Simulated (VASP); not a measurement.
A convergence study with VASP on FeAl (CsCl type): one setting is varied, all else stays as given below, so the limit is that of these other settings. The cell's lengths are 1 % over those of the tabulated start and one atom is moved, so it is off equilibrium.

```
CELL_PARAMETERS angstrom
      2.93910     0.00000     0.00000
      0.00000     2.93910     0.00000
      0.00000     0.00000     2.93910
ATOMIC_POSITIONS crystal
  Al 0.50000 0.50000 0.50000
  Fe 0.02062 0.00000 0.00000
```

Level of theory: PBE GGA, VASP's PBE PAW potentials (set 64) (plane waves; VASP). The tightest run used: 1000 eV cut-off, 14×14×14 Γ-centred mesh, first-order Methfessel-Paxton smearing of 0.10 eV, potentials Al Fe.

### Question
The settings run are ENCUT = 150; ENCUT = 200; ENCUT = 250; ENCUT = 300; ENCUT = 350; ENCUT = 400; ENCUT = 450; ENCUT = 500; ENCUT = 550; ENCUT = 600; ENCUT = 650; ENCUT = 700; ENCUT = 750; ENCUT = 800; ENCUT = 850; ENCUT = 1000. From which on does the stress (every component) stay within 0.5 GPa of the tightest run?

### Answer
From ENCUT = 300 on: it is off by 0.04 there and by no more than 0.5 in any finer run, while ENCUT = 250 is off by 4.33.
| setting | E (eV/atom) | pressure (GPa) | largest force (eV/Å) | plane waves | difference judged (GPa) |
|---|---|---|---|---|---|
| ENCUT = 150 | -3.5893 | -288.36 | 0.381 | 112 | 277.33 |
| ENCUT = 200 | -6.0717 | -52.84 | 0.336 | 174 | 41.81 |
| ENCUT = 250 | -6.2544 | -15.37 | 0.384 | 251 | 4.33 |
| ENCUT = 300 | -6.2676 | -11.08 | 0.383 | 308 | 0.04 |
| ENCUT = 350 | -6.2678 | -11.31 | 0.382 | 389 | 0.27 |
| ENCUT = 400 | -6.2667 | -11.32 | 0.381 | 480 | 0.28 |
| ENCUT = 450 | -6.2666 | -11.14 | 0.381 | 564 | 0.10 |
| ENCUT = 500 | -6.2668 | -11.05 | 0.381 | 660 | 0.01 |
| ENCUT = 550 | -6.2668 | -11.05 | 0.381 | 768 | 0.01 |
| ENCUT = 600 | -6.2667 | -11.07 | 0.380 | 876 | 0.03 |
| ENCUT = 650 | -6.2667 | -11.07 | 0.380 | 972 | 0.03 |
| ENCUT = 700 | -6.2668 | -11.05 | 0.381 | 1084 | 0.01 |
| ENCUT = 750 | -6.2668 | -11.04 | 0.381 | 1213 | 0.00 |
| ENCUT = 800 | -6.2668 | -11.04 | 0.381 | 1334 | 0.00 |
| ENCUT = 850 | -6.2668 | -11.04 | 0.381 | 1472 | 0.00 |
| ENCUT = 1000 | -6.2668 | -11.04 | 0.381 | 1856 | 0.00 |

Left out are rungs that failed or repeat a setting and relaxations that didn't move; long series are thinned to 24 rows.

The compound is FeAl in the CsCl type structure. The cell was not relaxed at this level, it is distorted from the ideal structure. The run is not spin-polarised, so no magnetic state was tried. The electron count is odd and the run is not spin-polarised, which forces a metal.
